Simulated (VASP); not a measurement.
Computed with PBE GGA, VASP's PBE PAW potentials (set 64) (plane waves; VASP).

A VASP calculation is set up with these files.

### INCAR
```
DIPOL = 0.5 0.5 0.5
ISMEAR = 1
EDIFFG = -0.03
NSW = 50   # most ionic steps
NELM = 100
LASPH = T
SIGMA = 0.1
LMAXMIX = 4   # l cut-off of mixed one-centre charges
IDIPOL = 3
LWAVE = T
ENCUT = 400   # plane-wave cut-off (eV)
IBRION = 2   # conjugate gradients
LDIPOL = T
PREC = Normal
EDIFF = 1E-5   # SCF stop (eV)
SYSTEM = Rh16F
NELMIN = 4
LREAL = F   # projection in real space or not
LCHARG = F
ALGO = Normal
ISIF = 2   # forces and stress, cell fixed
GGA = PE
```

### POSCAR
```
Rh16F
1.0
  5.4076469850   0.0000000000   0.0000000000
  2.7038234925   4.6831597521   0.0000000000
  0.0000000000   0.0000000000  20.7106107808
Rh F
16 1
Direct
  0.0000000000   0.0000000000   0.3401060000
  0.5000000000   0.0000000000   0.3401060000
  0.0000000000   0.5000000000   0.3401060000
  0.5000000000   0.5000000000   0.3401060000
  0.1666670000   0.1666670000   0.4467020000
  0.6666670000   0.1666670000   0.4467020000
  0.1666670000   0.6666670000   0.4467020000
  0.6666670000   0.6666670000   0.4467020000
 -0.1666670000   0.3333330000   0.5532980000
  0.3333330000   0.3333330000   0.5532980000
 -0.1666670000   0.8333330000   0.5532980000
  0.3333330000   0.8333330000   0.5532980000
  0.0000000000   0.0000000000   0.6598940000
  0.5000000000   0.0000000000   0.6598940000
  0.0000000000   0.5000000000   0.6598940000
  0.5000000000   0.5000000000   0.6598940000
  0.1666670000   0.1666670000   0.7179060000
```

### KPOINTS
```
Regular mesh
0
G
  6 6 1
```

POTCAR, in this order: Rh F (PBE.64 set). Program: vasp_std.

The run wrote:

### OUTCAR
```
 ion  position               nearest neighbor table
   1  0.000  0.000  0.340-   2 2.70   2 2.70   3 2.70   4 2.70   3 2.70   4 2.70   6 2.70   7 2.70
                             5 2.70
   2  0.500  0.000  0.340-   1 2.70   1 2.70   3 2.70   4 2.70   4 2.70   3 2.70   5 2.70   8 2.70
                             6 2.70
   3  0.000  0.500  0.340-   4 2.70   4 2.70   1 2.70   2 2.70   2 2.70   1 2.70   8 2.70   5 2.70
                             7 2.70
   4  0.500  0.500  0.340-   3 2.70   3 2.70   1 2.70   2 2.70   1 2.70   2 2.70   7 2.70   6 2.70
                             8 2.70
   5  0.167  0.167  0.447-   6 2.70   6 2.70   7 2.70   8 2.70   7 2.70   8 2.70  10 2.70   2 2.70
                             3 2.70   1 2.70   9 2.70  12 2.70
   6  0.667  0.167  0.447-   5 2.70   5 2.70   7 2.70   8 2.70   8 2.70   7 2.70   9 2.70   1 2.70
                             4 2.70   2 2.70  10 2.70  11 2.70
   7  0.167  0.667  0.447-   8 2.70   8 2.70   5 2.70   6 2.70   6 2.70   5 2.70  12 2.70   4 2.70
                             1 2.70   3 2.70  11 2.70  10 2.70
   8  0.667  0.667  0.447-   7 2.70   7 2.70   5 2.70   6 2.70   5 2.70   6 2.70  11 2.70   3 2.70
                             2 2.70   4 2.70  12 2.70   9 2.70
   9  0.833  0.333  0.553-  10 2.70  10 2.70  11 2.70  12 2.70  11 2.70  12 2.70   6 2.70  16 2.70
                            13 2.70  15 2.70   5 2.70   8 2.70
  10  0.333  0.333  0.553-   9 2.70   9 2.70  11 2.70  12 2.70  12 2.70  11 2.70   5 2.70  15 2.70
                            14 2.70  16 2.70   6 2.70   7 2.70
  11  0.833  0.833  0.553-  12 2.70  12 2.70   9 2.70  10 2.70  10 2.70   9 2.70   8 2.70  14 2.70
                            15 2.70  13 2.70   7 2.70   6 2.70
  12  0.333  0.833  0.553-  11 2.70  11 2.70   9 2.70  10 2.70   9 2.70  10 2.70   7 2.70  13 2.70
                            16 2.70  14 2.70   8 2.70   5 2.70
  13  0.000  0.000  0.660-  17 1.97  14 2.70  14 2.70  15 2.70  16 2.70  15 2.70  16 2.70  12 2.70
                             9 2.70  11 2.70
  14  0.500  0.000  0.660-  17 1.97  13 2.70  13 2.70  15 2.70  16 2.70  16 2.70  15 2.70  11 2.70
                            10 2.70  12 2.70
  15  0.000  0.500  0.660-  17 1.97  16 2.70  16 2.70  13 2.70  14 2.70  14 2.70  13 2.70  10 2.70
                            11 2.70   9 2.70
  16  0.500  0.500  0.660-  15 2.70  15 2.70  13 2.70  14 2.70  13 2.70  14 2.70   9 2.70  12 2.70
                            10 2.70
  17  0.167  0.167  0.718-  14 1.97  15 1.97  13 1.97
  LATTYP: Found a hexagonal cell.
 ALAT       =     5.4076470615
 C/A-ratio  =     3.8298747209
 Subroutine PRICEL returns:
 Original cell was already a primitive cell.
 Subroutine GETGRP returns: Found  6 space group operations
The static configuration has the point symmetry C_1h.
 The point group associated with its full space group is C_3v.
The dynamic configuration has the point symmetry C_1h.
 Subroutine INISYM returns: Found  6 space group operations
 Subroutine IBZKPT returns following result:
 Found      7 irreducible k-points:

 Following reciprocal coordinates:
            Coordinates               Weight
  0.000000  0.000000  0.000000      1.000000
  0.166667  0.000000  0.000000      6.000000
  0.333333  0.000000  0.000000      6.000000
  0.500000 -0.000000  0.000000      3.000000
  0.333333  0.166667  0.000000      6.000000
  0.500000  0.166667  0.000000     12.000000
 -0.333333  0.333333  0.000000      2.000000
   k-points           NKPTS =      7   k-points in BZ     NKDIM =      7   number of bands    NBANDS=     90
   number of dos      NEDOS =    301   number of ions     NIONS =     17
   total plane-waves  NPLWV =  84672
   dimension x,y,z NGX =    28 NGY =   28 NGZ =  108
   dimension x,y,z NGXF=    56 NGYF=   56 NGZF=  216
   ions per type =              16   1
   PREC   = normal    normal or accurate (medium, high low for compatibility)
   ISTART =      0    job   : 0-new  1-cont  2-samecut
   ICHARG =      2    charge: 1-file 2-atom 10-const
   ISPIN  =      1    spin polarized calculation?
   LNONCOLLINEAR =      F non collinear calculations
   LSORBIT =      F    spin-orbit coupling
   INIWAV =      1    electr: 0-lowe 1-rand  2-diag
   ENCUT  =  400.0 eV  29.40 Ry    5.42 a.u.   8.82  8.82 33.77*2*pi/ulx,y,z
   NELM   =    100;   NELMIN=  4; NELMDL= -5     # of ELM steps
   EDIFF  = 0.1E-04   stopping-criterion for ELM
   LREAL  =      F    real-space projection
   NLSPLINE    = F    spline interpolate recip. space projectors
   LMAXMIX     =    4 max onsite mixed and CHGCAR
...
```

File OSZICAR:
```
...
DAV:  16    -0.114035665985E+03   -0.21839E-04   -0.26357E-05   774   0.182E-02    0.459E-02
DAV:  17    -0.114035725994E+03   -0.60009E-04   -0.11744E-05   788   0.107E-02    0.370E-02
DAV:  18    -0.114035772733E+03   -0.46739E-04   -0.14925E-05   860   0.124E-02    0.206E-02
DAV:  19    -0.114035796166E+03   -0.23433E-04   -0.80923E-06   730   0.871E-03    0.688E-03
DAV:  20    -0.114035803345E+03   -0.71794E-05   -0.13126E-06   646   0.350E-03
   3 F= -.11403580E+03 E0= -.11403477E+03  d E =-.861050E+00
       N       E                     dE             d eps       ncg     rms          rms(c)
DAV:   1    -0.114080872176E+03   -0.45076E-01   -0.39684E+01  1260   0.199E+01    0.112E+00
DAV:   2    -0.114368325803E+03   -0.28745E+00   -0.15119E+00  1428   0.448E+00    0.553E+00
DAV:   3    -0.114165789013E+03    0.20254E+00   -0.58507E-01  1522   0.321E+00    0.127E+00
DAV:   4    -0.114184269171E+03   -0.18480E-01   -0.15910E-01  1616   0.202E+00    0.211E+00
DAV:   5    -0.114163671915E+03    0.20597E-01   -0.83074E-02  1620   0.145E+00    0.124E+00
DAV:   6    -0.114159553500E+03    0.41184E-02   -0.36131E-02  1610   0.969E-01    0.966E-01
DAV:   7    -0.114154951180E+03    0.46023E-02   -0.21461E-02  1646   0.753E-01    0.430E-01
DAV:   8    -0.114153860262E+03    0.10909E-02   -0.11952E-02  1644   0.645E-01    0.256E-01
DAV:   9    -0.114153402919E+03    0.45734E-03   -0.31484E-03  1588   0.315E-01    0.187E-01
DAV:  10    -0.114153303554E+03    0.99365E-04   -0.48820E-04  1494   0.119E-01    0.149E-01
DAV:  11    -0.114153248715E+03    0.54839E-04   -0.20969E-04  1558   0.719E-02    0.105E-01
DAV:  12    -0.114153208214E+03    0.40501E-04   -0.11518E-04  1358   0.568E-02    0.468E-02
DAV:  13    -0.114153224682E+03   -0.16468E-04   -0.20111E-05   816   0.211E-02    0.311E-02
DAV:  14    -0.114153238446E+03   -0.13764E-04   -0.69538E-06   670   0.107E-02    0.293E-02
DAV:  15    -0.114153243220E+03   -0.47746E-05   -0.25858E-06   650   0.900E-03
   4 F= -.11415324E+03 E0= -.11415192E+03  d E =-.117440E+00
       N       E                     dE             d eps       ncg     rms          rms(c)
DAV:   1    -0.114035142228E+03    0.11810E+00   -0.10314E+02  1260   0.324E+01    0.180E+00
DAV:   2    -0.114496749512E+03   -0.46161E+00   -0.31083E+00  1368   0.612E+00    0.608E+00
DAV:   3    -0.114279657281E+03    0.21709E+00   -0.11202E+00  1660   0.464E+00    0.240E+00
DAV:   4    -0.114304261904E+03   -0.24605E-01   -0.61984E-01  1686   0.376E+00    0.328E+00
DAV:   5    -0.114247974226E+03    0.56288E-01   -0.16596E-01  1638   0.212E+00    0.185E+00
DAV:   6    -0.114246672760E+03    0.13015E-02   -0.81678E-02  1600   0.150E+00    0.155E+00
DAV:   7    -0.114229465573E+03    0.17207E-01   -0.80406E-02  1624   0.141E+00    0.619E-01
DAV:   8    -0.114229299174E+03    0.16640E-03   -0.29232E-02  1630   0.996E-01    0.496E-01
DAV:   9    -0.114226861280E+03    0.24379E-02   -0.12412E-02  1602   0.630E-01    0.275E-01
DAV:  10    -0.114226628244E+03    0.23304E-03   -0.11222E-03  1510   0.172E-01    0.190E-01
DAV:  11    -0.114226483375E+03    0.14487E-03   -0.33354E-04  1490   0.989E-02    0.102E-01
DAV:  12    -0.114226502658E+03   -0.19283E-04   -0.14990E-04  1512   0.584E-02    0.888E-02
DAV:  13    -0.114226506132E+03   -0.34742E-05   -0.83040E-05  1296   0.478E-02
   5 F= -.11422651E+03 E0= -.11422498E+03  d E =-.190703E+00
       N       E                     dE             d eps       ncg     rms          rms(c)
DAV:   1    -0.114219664206E+03    0.68385E-02   -0.13314E+01  1260   0.119E+01    0.622E-01
DAV:   2    -0.114378058539E+03   -0.15839E+00   -0.70653E-01  1482   0.331E+00    0.414E+00
DAV:   3    -0.114255524187E+03    0.12253E+00   -0.53112E-01  1592   0.322E+00    0.131E+00
DAV:   4    -0.114244640879E+03    0.10883E-01   -0.51805E-02  1576   0.112E+00    0.484E-01
DAV:   5    -0.114243251991E+03    0.13889E-02   -0.11034E-02  1540   0.571E-01    0.312E-01
DAV:   6    -0.114243475405E+03   -0.22341E-03   -0.73472E-03  1630   0.497E-01    0.364E-01
DAV:   7    -0.114243306189E+03    0.16922E-03   -0.69005E-03  1614   0.453E-01    0.298E-01
DAV:   8    -0.114242380374E+03    0.92581E-03   -0.32576E-03  1580   0.348E-01    0.105E-01
DAV:   9    -0.114242373890E+03    0.64847E-05   -0.80835E-04  1566   0.142E-01    0.870E-02
DAV:  10    -0.114242363706E+03    0.10183E-04   -0.17853E-04  1472   0.754E-02    0.651E-02
DAV:  11    -0.114242366453E+03   -0.27463E-05   -0.51274E-05  1024   0.421E-02
   6 F= -.11424237E+03 E0= -.11424023E+03  d E =-.158603E-01
       N       E                     dE             d eps       ncg     rms          rms(c)
DAV:   1    -0.114242405384E+03   -0.41678E-04   -0.11048E-03  1268   0.113E-01    0.565E-02
DAV:   2    -0.114255122887E+03   -0.12718E-01   -0.41674E-02  2118   0.780E-01    0.130E+00
DAV:   3    -0.114242382640E+03    0.12740E-01   -0.39740E-02  2274   0.777E-01    0.535E-02
DAV:   4    -0.114242446061E+03   -0.63421E-04   -0.23366E-04  1474   0.629E-02    0.612E-02
DAV:   5    -0.114242439400E+03    0.66610E-05   -0.60684E-05  1110   0.436E-02
   7 F= -.11424244E+03 E0= -.11424031E+03  d E =-.159333E-01
       N       E                     dE             d eps       ncg     rms          rms(c)
DAV:   1    -0.114244942118E+03   -0.24961E-02   -0.15009E+00  1260   0.352E+00    0.208E-01
DAV:   2    -0.114296411089E+03   -0.51469E-01   -0.17007E-01  1722   0.167E+00    0.259E+00
DAV:   3    -0.114246640472E+03    0.49771E-01   -0.14490E-01  1730   0.159E+00    0.356E-01
DAV:   4    -0.114245785884E+03    0.85459E-03   -0.62043E-03  1536   0.408E-01    0.186E-01
DAV:   5    -0.114245838050E+03   -0.52166E-04   -0.17059E-03  1654   0.223E-01    0.176E-01
DAV:   6    -0.114245602640E+03    0.23541E-03   -0.14692E-03  1582   0.199E-01    0.821E-02
DAV:   7    -0.114245575032E+03    0.27608E-04   -0.29176E-04  1524   0.984E-02    0.451E-02
DAV:   8    -0.114245563454E+03    0.11577E-04   -0.16402E-04  1458   0.750E-02    0.226E-02
DAV:   9    -0.114245563631E+03   -0.17715E-06   -0.30137E-05   794   0.352E-02
   8 F= -.11424556E+03 E0= -.11424374E+03  d E =-.312423E-02
       N       E                     dE             d eps       ncg     rms          rms(c)
DAV:   1    -0.114245848818E+03   -0.28536E-03   -0.55632E-01  1260   0.214E+00    0.118E-01
DAV:   2    -0.114256214736E+03   -0.10366E-01   -0.35988E-02  1636   0.778E-01    0.117E+00
DAV:   3    -0.114246500890E+03    0.97138E-02   -0.32216E-02  1642   0.738E-01    0.214E-01
DAV:   4    -0.114246194071E+03    0.30682E-03   -0.22123E-03  1536   0.245E-01    0.122E-01
DAV:   5    -0.114246205387E+03   -0.11316E-04   -0.61785E-04  1630   0.133E-01    0.110E-01
DAV:   6    -0.114246115370E+03    0.90017E-04   -0.53348E-04  1590   0.121E-01    0.495E-02
DAV:   7    -0.114246108158E+03    0.72121E-05   -0.11197E-04  1450   0.605E-02    0.313E-02
DAV:   8    -0.114246100497E+03    0.76608E-05   -0.63213E-05  1136   0.461E-02
   9 F= -.11424610E+03 E0= -.11424448E+03  d E =-.366110E-02
       N       E                     dE             d eps       ncg     rms          rms(c)
DAV:   1    -0.114246620002E+03   -0.51184E-03   -0.44856E-01  1260   0.197E+00    0.106E-01
DAV:   2    -0.114251535828E+03   -0.49158E-02   -0.19032E-02  1582   0.550E-01    0.810E-01
DAV:   3    -0.114247028432E+03    0.45074E-02   -0.14503E-02  1602   0.495E-01    0.138E-01
DAV:   4    -0.114247062103E+03   -0.33671E-04   -0.14724E-03  1626   0.199E-01    0.162E-01
DAV:   5    -0.114247007546E+03    0.54557E-04   -0.75390E-04  1614   0.142E-01    0.122E-01
DAV:   6    -0.114246886426E+03    0.12112E-03   -0.48901E-04  1610   0.115E-01    0.484E-02
DAV:   7    -0.114246887455E+03   -0.10287E-05   -0.13562E-04  1486   0.661E-02    0.373E-02
DAV:   8    -0.114246873105E+03    0.14350E-04   -0.53773E-05  1118   0.478E-02    0.154E-02
DAV:   9    -0.114246872705E+03    0.40019E-06   -0.15621E-05   642   0.216E-02
  10 F= -.11424687E+03 E0= -.11424536E+03  d E =-.772208E-03
```

File OUTCAR:
```
------------------------ aborting loop because EDIFF is reached ----------------------------------------
  FORCE on cell =-STRESS in cart. coord.  units (eV):
  Direction    XX          YY          ZZ          XY          YZ          ZX
  --------------------------------------------------------------------------------------
  Total       -7.5254218     -7.5254221     -0.9873284      0.0000000     -0.0000000      0.0000000
  in kB      -22.9880016    -22.9880025     -3.0160046      0.0000000     -0.0000000      0.0000000
  external PRESSURE =     -16.3306696 kB  Pullay stress =       0.0000000 kB
  volume of cell :      524.49
      direct lattice vectors                 reciprocal lattice vectors
     5.407646985  0.000000000  0.000000000     0.184923314 -0.106765523  0.000000000
     2.703823493  4.683159752  0.000000000     0.000000000  0.213531046  0.000000000
     0.000000000  0.000000000 20.710610781     0.000000000  0.000000000  0.048284428
 POSITION                                       TOTAL-FORCE (eV/Angst)
 -----------------------------------------------------------------------------------
      8.10655      4.68032      7.07853        -0.004806     -0.002775     -0.012486
      5.41257      4.68032      7.07853         0.004806     -0.002775     -0.012486
      6.75956      2.34726      7.07853        -0.000000      0.005550     -0.012486
      4.05574      2.34158      7.06441         0.000000     -0.000000      0.010327
      1.35191      0.78053      9.24472         0.000000     -0.000000     -0.007344
      4.05574      0.76778      9.24879         0.000000      0.001333     -0.013754
      2.69278      3.12848      9.24879         0.001154     -0.000666     -0.013754
      5.41869      3.12848      9.24879        -0.001154     -0.000666     -0.013754
      5.40589      1.56207     11.39583        -0.002079      0.001201     -0.003708
      2.70558      1.56207     11.39583         0.002079      0.001201     -0.003708
      6.75956      3.90263     11.51003         0.000000     -0.000000      0.015023
      4.05573      3.90060     11.39583        -0.000000     -0.002401     -0.003708
      8.09731      4.67498     13.60274        -0.005776     -0.003335      0.013583
      5.42181      4.67498     13.60274         0.005776     -0.003335      0.013583
      6.75956      2.35793     13.60274         0.000000      0.006669      0.013583
      4.05574      2.34158     13.55185        -0.000000     -0.000000      0.021230
      1.35191      0.78053     15.20450        -0.000000     -0.000000      0.009859
 -----------------------------------------------------------------------------------
    total drift:                                0.004380      0.002529     -0.004551
  FREE ENERGIE OF THE ION-ELECTRON SYSTEM (eV)
  ---------------------------------------------------
  free  energy   TOTEN  =      -114.2468727047 eV

  energy  without entropy=     -114.2423407664  energy(sigma->0) =     -114.24536206

 reached required accuracy - stopping structural energy minimisation
```
(Selected blocks of OUTCAR.)

CONTCAR:
```
Rh16F
   1.00000000000000
     5.4076469850000004    0.0000000000000000    0.0000000000000000
     2.7038234925000002    4.6831597520999999    0.0000000000000000
     0.0000000000000000    0.0000000000000000   20.7106107807999997
  Rh              F
    16     1
Direct
     0.9993933713101388    0.9993933713101388    0.3417825874584823
     0.5012132573797226    0.9993933713101388    0.3417825874584823
     0.9993933713101388    0.5012132573797226    0.3417825874584823
     0.5000000000000000    0.5000000000000000    0.3411011586066536
     0.1666669999999968    0.1666669999999968    0.4463759336063615
     0.6680284402918176    0.1639441194163550    0.4465723159448323
     0.1639441194163550    0.6680284402918176    0.4465723159448323
     0.6680284402918176    0.6680284402918176    0.4465723159448323
     0.8328992635647011    0.3335498682176543    0.5502409537729245
     0.3335498682176543    0.3335498682176543    0.5502409537729245
     0.8333330000000032    0.8333330000000032    0.5557554566557616
     0.3335498682176543    0.8328992635647011    0.5502409537729245
     0.9982541784524508    0.9982541784524508    0.6568006544240800
     0.5034916430950983    0.9982541784524508    0.6568006544240800
     0.9982541784524508    0.5034916430950983    0.6568006544240800
     0.5000000000000000    0.5000000000000000    0.6543434545802256
     0.1666669999999968    0.1666669999999968    0.7341404617500401
```

OUTCAR:
```
 val. band max:        1.8800014388   @ k =   0.5000  -0.0000   0.0000

 cond. band min:       1.8886606410   @ k =   0.0000   0.0000   0.0000


 Fermi energy:         1.8830794025

 k-point     1 :       0.0000    0.0000    0.0000
  band No.  band energies     occupation
      1     -21.3264      2.00000
      2      -5.5358      2.00000
      3      -4.5656      2.00000
      4      -4.2636      2.00000
      5      -4.1350      2.00000
      6      -4.1350      2.00000
      7      -4.0924      2.00000
      8      -3.8653      2.00000
      9      -3.8629      2.00000
     10      -3.8628      2.00000
     11      -3.8050      2.00000
     12      -3.7905      2.00000
     13      -3.7904      2.00000
     14      -3.6547      2.00000
     15      -3.5103      2.00000
     16      -3.5102      2.00000
     17      -3.4633      2.00000
     18      -3.1644      2.00000
     19      -3.1133      2.00000
     20      -3.1133      2.00000
     21      -2.8849      2.00000
     22      -2.8848      2.00000
     23      -2.7182      2.00000
     24      -2.4178      2.00000
     25      -2.4177      2.00000
     26      -2.0219      2.00000
     27      -1.4647      2.00000
     28      -1.4647      2.00000
     29      -1.3786      2.00000
     30      -1.2515      2.00000
     31      -1.2514      2.00000
     32      -1.2425      2.00000
     33      -1.1608      2.00000
     34      -1.1608      2.00000
     35      -1.0896      2.00000
     36      -1.0896      2.00000
     37      -1.0787      2.00000
     38      -1.0214      2.00000
     39      -1.0036      2.00000
     40      -0.9697      2.00000
     41      -0.9697      2.00000
     42      -0.6182      2.00000
     43      -0.6182      2.00000
     44      -0.4858      2.00000
     45      -0.4858      2.00000
     46      -0.0213      2.00000
     47      -0.0212      2.00000
     48      -0.0055      2.00000
     49       0.1183      2.00000
     50       0.1327      2.00000
     51       0.1327      2.00000
...
```

At this cut-off the stress carries a Pulay error, which pulls relaxed volumes low.

The cell is a thin slab with vacuum, built from Rh (fcc): (111) face, F adsorbed.
